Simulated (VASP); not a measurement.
Computed with r2SCAN meta-GGA, VASP's PBE PAW potentials (set 64) (plane waves; VASP 6.6.1).

VASP input:

INCAR:
```
# general
SYSTEM  = ZnSnO3
PREC    = Accurate
ENCUT   = 520
LREAL   = F
LASPH   = T

# electronic loop
EDIFF   = 1E-7
NELM    = 100
ALGO    = Normal
LMAXMIX = 4
LMIXTAU = T

# smearing
ISMEAR  = -5

# functional
METAGGA = R2SCAN

# ions
ISIF    = 2

# output
LWAVE   = F
LCHARG  = F
LORBIT  = 11
NEDOS   = 601

# other
LEFG    = T
```

### KPOINTS_OPT
```
k-points along high-symmetry lines
8
Line-mode
Reciprocal
  0.000000   0.000000   0.000000 ! GAMMA
  0.500000   0.500000   0.500000 ! T

  0.500000   0.500000   0.500000 ! T
  0.762534   0.237466   0.500000 ! H_2

  0.500000  -0.237466   0.237466 ! H_0
  0.500000   0.000000   0.000000 ! L

  0.500000   0.000000   0.000000 ! L
  0.000000   0.000000   0.000000 ! GAMMA

  0.000000   0.000000   0.000000 ! GAMMA
  0.368733  -0.368733   0.000000 ! S_0

  0.631267   0.000000   0.368733 ! S_2
  0.500000   0.000000   0.500000 ! F

  0.500000   0.000000   0.500000 ! F
  0.000000   0.000000   0.000000 ! GAMMA
```

### POSCAR
```
ZnSnO3
1
    2.6566988312     1.5338453928     4.6878480815
   -2.6566986658     1.5338456793     4.6878480815
   -0.0000001654    -3.0676910720     4.6878480815
Zn Sn O
2 2 6
Direct
  0.3650493846   0.3650493846   0.3650493846
  0.6349506154   0.6349506154   0.6349506154
  0.1496036411   0.1496036411   0.1496036411
  0.8503963589   0.8503963589   0.8503963589
  0.0500198101   0.4457950440   0.7593769857
  0.9499801899   0.5542049560   0.2406230143
  0.7593769857   0.0500198101   0.4457950440
  0.2406230143   0.9499801899   0.5542049560
  0.4457950440   0.7593769857   0.0500198101
  0.5542049560   0.2406230143   0.9499801899
```

File KPOINTS:
```
Automatic mesh
0
Gamma
6 6 6
0 0 0
```

POTCAR, in this order: Zn Sn_d O (PBE.64 set). Program: vasp_std.

Problem. What will the output report for the number of irreducible k-points (NKPTS), number of bands (NBANDS), largest plane-wave count, number of space-group operations, FFT grid (NGX, NGY, NGZ)?

Solution. 
```
Property                                      Result
--------------------------------------  ------------
number of irreducible k-points (NKPTS)            40
number of bands (NBANDS)                          52
largest plane-wave count                        3098
number of space-group operations                   6
FFT grid (NGX, NGY, NGZ)                42 × 42 × 42
```

The structure comes from a computed database's ZnSnO3 entry (R-3); how it stands against other phases isn't given here. It was relaxed first.
